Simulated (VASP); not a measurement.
# InBiO4 (P2/c) in VASP: density of states with PBE

Aim: the density of states of InBiO4 with PBE.

All numbers are computed with VASP 6.6.1; they aren't measurements. Logs are shortened: lines on timing, memory, paths and dates and some standing lists are left out, and cuts for length are marked.

## 1. Starting point

The structure is monoclinic, space group P2/c (No. 13). Conventional cell: a = 5.008 Å, b = 5.979 Å, c = 5.481 Å, α = 90.00°, β = 91.70°, γ = 90.00°. In (site symmetry 2) is surrounded by 6 O at 2.17 to 2.23 Å. Bi (site symmetry 2) has 6 O at 2.09 to 2.21 Å as nearest neighbours. Around O (site symmetry 1) lie 1 Bi at 2.09 Å and 2 In at 2.17 to 2.23 Å. O (site symmetry 1) has 2 Bi at 2.17 to 2.21 Å and 1 In at 2.19 Å as nearest neighbours.

The cell was built by a generator and needn't be a form met in nature.

## 2. Density of states, PBE

POSCAR

```
InBiO4
1.0
    5.0084230000      0.0000000000      0.0000000000
    0.0000000000      5.9785100000      0.0000000000
   -0.1622490000      0.0000000000      5.4790340000
In Bi O
2 2 8
Direct
    0.5000000000      0.6714620000      0.2500000000
    0.5000000000      0.3285380000      0.7500000000
    0.0000000000      0.8260920000      0.7500000000
    0.0000000000      0.1739080000      0.2500000000
    0.2661640000      0.6026620000      0.9195950000
    0.7338360000      0.6026620000      0.5804050000
    0.2292490000      0.9008780000      0.4306110000
    0.7707510000      0.9008780000      0.0693890000
    0.7338360000      0.3973380000      0.0804050000
    0.2661640000      0.3973380000      0.4195950000
    0.7707510000      0.0991220000      0.5693890000
    0.2292490000      0.0991220000      0.9306110000
```

INCAR.step1

```
SYSTEM = InBiO4
PREC = Accurate
ENCUT = 520
EDIFF = 1E-7
ISMEAR = 0
SIGMA = 0.1
LREAL = .FALSE.
LASPH = .TRUE.
NELM = 100
ALGO = Normal
ISIF = 2
LWAVE = .FALSE.
LCHARG = .TRUE.
GGA = PE
KPAR = 8
```

KPOINTS.step1

```
Automatic mesh
0
G
  6 6 6
  0 0 0
```

INCAR.step2

```
SYSTEM = InBiO4
PREC = Accurate
ENCUT = 520
EDIFF = 1E-7
ISMEAR = -5
SIGMA = 0.1
LREAL = .FALSE.
LASPH = .TRUE.
NELM = 100
ALGO = Normal
ISIF = 2
LWAVE = .FALSE.
LCHARG = .FALSE.
GGA = PE
LORBIT = 11
KPAR = 8
NEDOS = 2001
ICHARG = 11
```

KPOINTS.step2

```
Automatic mesh
0
G
  9 9 9
  0 0 0
```

Potentials or basis: VASP PAW PBE potentials, release 64 (In_d, Bi_d, O).

On the command line:

```bash
$ cat potpaw_PBE.64/In_d/POTCAR potpaw_PBE.64/Bi_d/POTCAR potpaw_PBE.64/O/POTCAR > POTCAR
$ cp INCAR.step1 INCAR
$ cp KPOINTS.step1 KPOINTS
$ mpirun -np 8 vasp_std > vasp.out
$ cp INCAR.step2 INCAR
$ cp KPOINTS.step2 KPOINTS
$ mpirun -np 8 vasp_std > vasp.out
```

OUTCAR:

```text
SYSTEM = InBiO4
   PREC = Accurate
   ENCUT = 520
   EDIFF = 1E-7
   ISMEAR = -5
   LREAL = .FALSE.
   LASPH = .TRUE.
   NELM = 100
   ISIF = 2
   GGA = PE
   LORBIT = 11
   ICHARG = 11

 ion  position               nearest neighbor table
   1  0.500  0.671  0.250-   5 2.17   6 2.17   7 2.19   8 2.19   9 2.23  10 2.23   2 3.42   2 3.42
                             3 3.77   3 3.77   3 3.88   3 3.88   4 3.89   4 3.89   4 3.91   4 3.91
   2  0.500  0.329  0.750-   9 2.17  10 2.17  11 2.19  12 2.19   5 2.23   6 2.23   1 3.42   1 3.42
                             4 3.77   4 3.77   4 3.88   4 3.88   3 3.89   3 3.89   3 3.91   3 3.91
   3  0.000  0.826  0.750-   5 2.09   6 2.09   7 2.17   8 2.17  11 2.21  12 2.21   4 3.44   4 3.44
                             1 3.77   1 3.77   1 3.88   1 3.88   2 3.89   2 3.89   2 3.91   2 3.91
   4  0.000  0.174  0.250-   9 2.09  10 2.09  11 2.17  12 2.17   7 2.21   8 2.21   3 3.44   3 3.44
                             2 3.77   2 3.77   2 3.88   2 3.88   1 3.89   1 3.89   1 3.91   1 3.91
   5  0.266  0.603  0.920-   3 2.09   1 2.17   2 2.23
   6  0.734  0.603  0.580-   3 2.09   1 2.17   2 2.23
   7  0.229  0.901  0.431-   3 2.17   1 2.19   4 2.21
   8  0.771  0.901  0.069-   3 2.17   1 2.19   4 2.21
   9  0.734  0.397  0.080-   4 2.09   2 2.17   1 2.23
  10  0.266  0.397  0.420-   4 2.09   2 2.17   1 2.23
  11  0.771  0.099  0.569-   4 2.17   2 2.19   3 2.21
  12  0.229  0.099  0.931-   4 2.17   2 2.19   3 2.21

  LATTYP: Found a simple monoclinic cell.
 ALAT       =     5.0084230000
 B/A-ratio  =     1.1936911080
 C/A-ratio  =     1.0944434584
 COS(beta)  =    -0.0295997265

  Lattice vectors:

 A1 = (   5.0084230000,   0.0000000000,   0.0000000000)
 A2 = (   0.0000000000,   5.9785100000,   0.0000000000)
 A3 = (  -0.1622490000,   0.0000000000,   5.4790340000)

Analysis of symmetry for initial positions (statically):
=====================================================================
 Subroutine PRICEL returns:
 Original cell was already a primitive cell.

 Routine SETGRP: Setting up the symmetry group for a
 simple monoclinic supercell.

 Subroutine GETGRP returns: Found  4 space group operations
 (whereof  2 operations were pure point group operations)
 out of a pool of  4 trial point group operations.

The static configuration has the point symmetry S_2 .
 The point group associated with its full space group is C_2h.

Analysis of symmetry for dynamics (positions and initial velocities):
=====================================================================
 Subroutine PRICEL returns:
 Original cell was already a primitive cell.

 Routine SETGRP: Setting up the symmetry group for a
 simple monoclinic supercell.

 Subroutine GETGRP returns: Found  4 space group operations
 (whereof  2 operations were pure point group operations)
 out of a pool of  4 trial point group operations.

The dynamic configuration has the point symmetry S_2 .
 The point group associated with its full space group is C_2h.

 Subroutine INISYM returns: Found  4 space group operations
 (whereof  2 operations are pure point group operations),
 and found     1 'primitive' translations

----------------------------------------------------------------------------------------

                                     Primitive cell

  volume of cell :     164.0582

  direct lattice vectors                    reciprocal lattice vectors
     5.008423000  0.000000000  0.000000000     0.199663647  0.000000000  0.005912580
     0.000000000  5.978510000  0.000000000     0.000000000  0.167265757  0.000000000
    -0.162249000  0.000000000  5.479034000     0.000000000  0.000000000  0.182513925

  length of vectors
     5.008423000  5.978510000  5.481435789     0.199751171  0.167265757  0.182513925

  position of ions in fractional coordinates (direct lattice)
     0.500000000  0.671462000  0.250000000
     0.500000000  0.328538000  0.750000000
     0.000000000  0.826092000  0.750000000
     0.000000000  0.173908000  0.250000000
     0.266164000  0.602662000  0.919595000
     0.733836000  0.602662000  0.580405000
     0.229249000  0.900878000  0.430611000
     0.770751000  0.900878000  0.069389000
     0.733836000  0.397338000  0.080405000
     0.266164000  0.397338000  0.419595000
     0.770751000  0.099122000  0.569389000
     0.229249000  0.099122000  0.930611000

  ion indices of the primitive-cell ions
   primitive index   ion index
                 1           1
                 2           2
                 3           3
                 4           4
                 5           5
                 6           6
                 7           7
                 8           8
                 9           9
                10          10
                11          11
                12          12

----------------------------------------------------------------------------------------

 KPOINTS: Automatic mesh

Automatic generation of k-mesh.
 Grid dimensions read from file:
 generate k-points for:    9    9    9

 Generating k-lattice:

  Cartesian coordinates                     Fractional coordinates (reciprocal lattice)
     0.022184850  0.000000000  0.000656953     0.111111111  0.000000000  0.000000000
     0.000000000  0.018585084  0.000000000     0.000000000  0.111111111  0.000000000
     0.000000000  0.000000000  0.020279325     0.000000000  0.000000000  0.111111111

  Length of vectors
     0.022194575  0.018585084  0.020279325

  Shift w.r.t. Gamma in fractional coordinates (k-lattice)
     0.000000000  0.000000000  0.000000000

 TETIRR: Found   2172 inequivalent tetrahedra from     4374

 Subroutine IBZKPT returns following result:
 ===========================================

 Found    205 irreducible k-points:

 Following reciprocal coordinates:
            Coordinates               Weight
  0.000000  0.000000  0.000000      1.000000
  0.111111  0.000000  0.000000      2.000000
  0.222222  0.000000  0.000000      2.000000
  0.333333  0.000000  0.000000      2.000000
  0.444444  0.000000  0.000000      2.000000
  0.000000  0.111111  0.000000      2.000000
[... 16 lines left out ...]
  0.222222  0.444444  0.000000      4.000000
  0.333333  0.444444  0.000000      4.000000
 [... further k-points ...]
   k-points           NKPTS =    205   k-points in BZ     NKDIM =    205   number of bands    NBANDS=     62
   number of dos      NEDOS =   2001   number of ions     NIONS =     12
   total plane-waves  NPLWV =  80640
   dimension x,y,z NGX =    40 NGY =   48 NGZ =   42
   dimension x,y,z NGXF=    80 NGYF=   96 NGZF=   84
   ions per type =               2   2   8
   NGX,Y,Z   is equivalent  to a cutoff of  13.28, 13.35, 12.74 a.u.
   NGXF,Y,Z  is equivalent  to a cutoff of  26.55, 26.69, 25.48 a.u.
 SYSTEM =  InBiO4
   PREC   = accura    normal or accurate (medium, high low for compatibility)
   ISTART =      0    job   : 0-new  1-cont  2-samecut
   ICHARG =     11    charge: 1-file 2-atom 10-const
   ISPIN  =      1    spin polarized calculation?
   LNONCOLLINEAR =      F non collinear calculations
   LSORBIT =      F    spin-orbit coupling
   LASPH  =      T    aspherical Exc in radial PAW
   ENCUT  =  520.0 eV  38.22 Ry    6.18 a.u.   9.31 11.12 10.19*2*pi/ulx,y,z
   NELM   =    100;   NELMIN=  2; NELMDL=  0     # of ELM steps
   EDIFF  = 0.1E-06   stopping-criterion for ELM
   LREAL  =      F    real-space projection
   EDIFFG = 0.1E-05   stopping-criterion for IOM
   NSW    =      0    number of steps for IOM
   IBRION =     -1    ionic relax: 0-MD 1-quasi-New 2-CG
   NFREE  =      0    steps in history (QN), initial steepest desc. (CG)
   ISIF   =      2    stress and relaxation
   ISYM   =      2    0-nonsym 1-usesym 2-fastsym
   POTIM  = 0.5000    time-step for ionic-motion
   TEBEG  =    0.0;   TEEND  =   0.0 temperature during run
   PSTRESS=    0.0 pullay stress
   NELECT =     104.0000    total number of electrons
   NUPDOWN=      -1.0000    fix difference up-down
   EMIN   =  10.00;   EMAX   =-10.00  energy-range for DOS
   EFERMI =   0.00;   METHOD = LEGACY
   ISMEAR =    -5;   SIGMA  =   0.10  broadening in eV -4-tet -1-fermi 0-gaus
   EFERMI_NEDOS =   21; number of points for ismear=-14 and -15
   IALGO  =     38    algorithm
   IMIX   =      4    mixing-type and parameters
     AMIX     =   0.40;   BMIX     =  1.00
     AMIX_MAG =   1.60;   BMIX_MAG =  1.00
  volume/ion in A,a.u.               =      13.67        92.26
  Fermi-wavevector in a.u.,A,eV,Ry     =   1.406328  2.657575 26.909037  1.977758
  Thomas-Fermi vector in A             =   2.528699
   LORBIT       =     11    0 simple, 1 ext, 2 COOP (PROOUT), +10 PAW based schemes
   GGA     = PE    functional components
   LHFCALC =     F    Hartree Fock is set to
   AEXX    =    0.0000 exact exchange contribution
   IVDW    =     0    specifies the selected vdW correction
   LEPSILON=     F    determine dielectric tensor
   LRPA    =     F    only Hartree local field effects (RPA)
 non-spin polarized calculation
 Fermi weights with tetrahedron method with Bloechl corrections
  energy-cutoff  :      520.00
  volume of cell :      164.06
 maximum number of plane-waves:      4439
 NGX is ok and might be reduce to    40

 number of electron     103.9999998 magnetization

 Free energy of the ion-electron system (eV)
  ---------------------------------------------------
  ext. energy  EPLUGINS =         0.00000000
  ---------------------------------------------------
  free energy    TOTEN  =       -65.91534598 eV

  energy without entropy =      -65.91534598  energy(sigma->0) =      -65.91534598

 E-fermi :   4.4685     XC(G=0): -10.6903

 val. band max:        4.4688701721   @ k =   0.1111   0.4444   0.2222
 cond. band min:       4.4597749787   @ k =   0.0000   0.0000   0.0000
 fundamental gap:     -0.0090951934
 Fermi energy:         4.4684832675

 k-point     1 :       0.0000    0.0000    0.0000
  band No.  band energies     occupation
      1     -17.6789      2.00000
      2     -17.6353      2.00000
      3     -17.5773      2.00000
      4     -17.4432      2.00000
      5     -17.2947      2.00000
      6     -17.2334      2.00000
[... 54 lines left out ...]
     61      12.9715      0.00000
     62      13.8814      0.00000

 k-point     2 :       0.1111    0.0000    0.0000
  band No.  band energies     occupation
      1     -17.6792      2.00000
      2     -17.6353      2.00000
      3     -17.5780      2.00000
      4     -17.4432      2.00000
      5     -17.2948      2.00000
      6     -17.2332      2.00000
[... 1419 lines left out ...]
     61      12.9426      0.00000
     62      13.2048      0.00000

 k-point    24 :       0.3333    0.4444    0.0000
  band No.  band energies     occupation
      1     -17.6790      2.00000
      2     -17.6379      2.00000
      3     -17.5792      2.00000
      4     -17.4453      2.00000
      5     -17.2988      2.00000
      6     -17.2310      2.00000
[... 54 lines left out ...]
     61      13.1368      0.00000
     62      13.1742      0.00000

 [... further k-points ...]

------------------------ aborting loop because EDIFF is reached ----------------------------------------

  FORCE on cell =-STRESS in cart. coord.  units (eV):
  Direction    XX          YY          ZZ          XY          YZ          ZX
  --------------------------------------------------------------------------------------
  -------------------------------------------------------------------------------------
  Total       -0.0160418     -0.0281927     -0.0151090      0.0000000      0.0000000     -0.0272985
  in kB       -0.1566630     -0.2753271     -0.1475529      0.0000000      0.0000000     -0.2665944
  external PRESSURE =      -0.1931810 kB  Pullay stress =       0.0000000 kB

 VOLUME and BASIS-vectors are now :
 -----------------------------------------------------------------------------
  energy-cutoff  :      520.00
  volume of cell :      164.06
      direct lattice vectors                 reciprocal lattice vectors
     5.008423000  0.000000000  0.000000000     0.199663647  0.000000000  0.005912580
     0.000000000  5.978510000  0.000000000     0.000000000  0.167265757  0.000000000
    -0.162249000  0.000000000  5.479034000     0.000000000  0.000000000  0.182513925

 POSITION                                       TOTAL-FORCE (eV/Angst)
 -----------------------------------------------------------------------------------
      2.46365      4.01434      1.36976         0.000000      0.001178      0.000000
      2.38252      1.96417      4.10928        -0.000000     -0.001178      0.000000
     -0.12169      4.93880      4.10928         0.000000     -0.005310      0.000000
     -0.04056      1.03971      1.36976        -0.000000      0.005310      0.000000
      1.18386      3.60302      5.03849        -0.004131      0.001546     -0.003554
      3.58119      3.60302      3.18006         0.004131      0.001546      0.003554
      1.07831      5.38591      2.35933        -0.001487      0.001587     -0.002037
      3.84899      5.38591      0.38018         0.001487      0.001587      0.002037
      3.66232      2.37549      0.44054         0.004131     -0.001546      0.003554
      1.26498      2.37549      2.29898        -0.004131     -0.001546     -0.003554
      3.76786      0.59260      3.11970         0.001487     -0.001587      0.002037
      0.99719      0.59260      5.09885        -0.001487     -0.001587     -0.002037
 -----------------------------------------------------------------------------------
    total drift:                               -0.000000     -0.000000      0.000000

  FREE ENERGIE OF THE ION-ELECTRON SYSTEM (eV)
  ---------------------------------------------------
  free  energy   TOTEN  =       -65.9153459829 eV

  energy  without entropy=      -65.9153459829  energy(sigma->0) =      -65.91534598

 total charge

# of ion       s       p       d       tot
------------------------------------------
    1        0.612   0.591  10.044  11.247
    2        0.612   0.591  10.044  11.247
    3        1.328   1.104  10.190  12.622
    4        1.328   1.104  10.190  12.622
    5        1.574   3.404   0.000   4.978
    6        1.574   3.404   0.000   4.978
    7        1.578   3.393   0.000   4.971
    8        1.578   3.393   0.000   4.971
    9        1.574   3.404   0.000   4.978
   10        1.574   3.404   0.000   4.978
   11        1.578   3.393   0.000   4.971
   12        1.578   3.393   0.000   4.971
--------------------------------------------------
tot         16.489  30.579  40.467  87.535
```

It took 3.3 min on 8 MPI ranks of Intel Xeon 6975P-C (Granite Rapids), shared host; peak memory 1.4 GiB.

What came out:

```
Valence electrons inside the program's atomic spheres : In 11.25; Bi 12.62; O 4.98, 4.97
```

Levels at points of the mesh, in eV from the Fermi level:
```tsv
k point	band 49	band 50	band 51	band 52	band 53	band 54	band 55	band 56
(0.00, 0.00, 0.00)	-0.47	-0.27	-0.21	-0.21	-0.01	2.71	5.57	5.87
```

States per cell in windows of 1 eV (zero at the Fermi level; states under -8 eV left out):
| from (eV) | total | O7_p | O8_p | O11_p | O12_p | O5_p | O6_p |
| --- | --- | --- | --- | --- | --- | --- | --- |
| -8.0 | 0.66 | 0.01 | 0.01 | 0.01 | 0.01 | 0.01 | 0.01 |
| -7.0 | 0.00 | 0.00 | 0.00 | 0.00 | 0.00 | 0.00 | 0.00 |
| -6.0 | 1.53 | 0.08 | 0.08 | 0.08 | 0.08 | 0.07 | 0.07 |
| -5.0 | 4.27 | 0.25 | 0.25 | 0.25 | 0.25 | 0.23 | 0.23 |
| -4.0 | 6.48 | 0.47 | 0.47 | 0.47 | 0.47 | 0.34 | 0.34 |
| -3.0 | 6.80 | 0.46 | 0.46 | 0.46 | 0.46 | 0.47 | 0.47 |
| -2.0 | 8.96 | 0.74 | 0.74 | 0.74 | 0.74 | 0.66 | 0.66 |
| -1.0 | 16.22 | 1.29 | 1.29 | 1.29 | 1.29 | 1.55 | 1.55 |
| 0.0 | 0.20 | 0.01 | 0.01 | 0.01 | 0.01 | 0.02 | 0.02 |
| 1.0 | 1.66 | 0.11 | 0.11 | 0.11 | 0.11 | 0.11 | 0.11 |
| 2.0 | 2.15 | 0.18 | 0.18 | 0.18 | 0.18 | 0.12 | 0.12 |
| 3.0 | 0.00 | 0.00 | 0.00 | 0.00 | 0.00 | 0.00 | 0.00 |
| 4.0 | 0.85 | 0.02 | 0.02 | 0.02 | 0.02 | 0.03 | 0.03 |
| 5.0 | 3.01 | 0.09 | 0.09 | 0.09 | 0.09 | 0.12 | 0.12 |
| 6.0 | 2.07 | 0.04 | 0.04 | 0.04 | 0.04 | 0.04 | 0.04 |
| 7.0 | 4.53 | 0.12 | 0.12 | 0.12 | 0.12 | 0.09 | 0.09 |

Caveat: spin-orbit coupling is left out, which moves the levels of the heavy elements; tetrahedron occupations give inexact forces and stress in metals.
